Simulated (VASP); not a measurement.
Given:

```
ZrB2
1.0
    1.59211    -2.75761     0.00000
    1.59211     2.75761     0.00000
    0.00000     0.00000     3.64085
Zr B
1 2
Direct
  0.00000   0.00000   0.00000
  0.33333   0.66667   0.50000
  0.66667   0.33333   0.50000
```

Calculation: vdW-DF2, VASP's PBE PAW potentials (set 64) (plane waves; VASP). Numerical set-up: 520 eV cut-off, 12×12×9 Γ-centred mesh, tetrahedra with Blöchl corrections, potentials Zr_sv B.

Problem. The job: ZrB₂ (AlB2 type), 3 atoms, vdW-DF2, static run, 520 eV, 12×12×9 Γ-centred mesh. Roughly how much core time does it take on a busy server core?

Solution. About 40 core-seconds (one run on a shared machine, a rough figure). It had 95 irreducible k-points, 13 bands, up to 876 plane waves and 16 electronic steps.

The compound is ZrB2 in the AlB2 type structure. It was relaxed first.
